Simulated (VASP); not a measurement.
OSZICAR of a VASP run on Ge (diamond):

OSZICAR:
```
       N       E                     dE             d eps       ncg     rms          rms(c)
DAV:   1     0.152976955269E+03    0.15298E+03   -0.13789E+04  1702   0.361E+03
DAV:   2     0.104736599183E+02   -0.14250E+03   -0.14038E+03  1692   0.489E+02
DAV:   3    -0.846681932624E+01   -0.18940E+02   -0.18813E+02  1864   0.139E+02
DAV:   4    -0.905685237904E+01   -0.59003E+00   -0.58853E+00  1900   0.285E+01
DAV:   5    -0.906720876574E+01   -0.10356E-01   -0.10355E-01  1900   0.387E+00    0.277E+00
DAV:   6    -0.903061363796E+01    0.36595E-01   -0.17738E-02  1946   0.170E+00    0.166E+00
DAV:   7    -0.900889040041E+01    0.21723E-01   -0.42263E-02  1746   0.224E+00    0.148E-01
DAV:   8    -0.901048498736E+01   -0.15946E-02   -0.63329E-03  1966   0.129E+00    0.457E-02
DAV:   9    -0.901052537332E+01   -0.40386E-04   -0.34218E-04  2110   0.362E-01    0.212E-02
DAV:  10    -0.901057497051E+01   -0.49597E-04   -0.10764E-04  2072   0.102E-01    0.493E-03
DAV:  11    -0.901057672887E+01   -0.17584E-05   -0.70420E-06  2124   0.509E-02    0.216E-03
DAV:  12    -0.901057695098E+01   -0.22211E-06   -0.75715E-07  1802   0.121E-02    0.398E-04
DAV:  13    -0.901057690612E+01    0.44864E-07   -0.16896E-08  1782   0.138E-03    0.222E-04
DAV:  14    -0.901057688272E+01    0.23402E-07   -0.82895E-09  1072   0.148E-03    0.452E-05
DAV:  15    -0.901057688564E+01   -0.29222E-08   -0.11087E-09   882   0.589E-04
   1 F= -.90105769E+01 E0= -.90106275E+01  d E =-.901058E+01
```

Q: Which electronic solver shows in the log?

A: It is blocked Davidson (ALGO = Normal, or the opening steps of other solvers). The INCAR had ALGO = Normal.

Q: Can the final energy be trusted as converged?

A: The run converged. It stopped with EDIFF = 1E-8, NELM = 100, NSW = 30 and EDIFFG = -0.001 after 1 ionic step (PBE GGA, plane waves, VASP's PBE PAW potentials (set 64)).

The compound is Ge in the diamond structure. This cell is one point of a volume scan, at 1.06 of the reference volume.
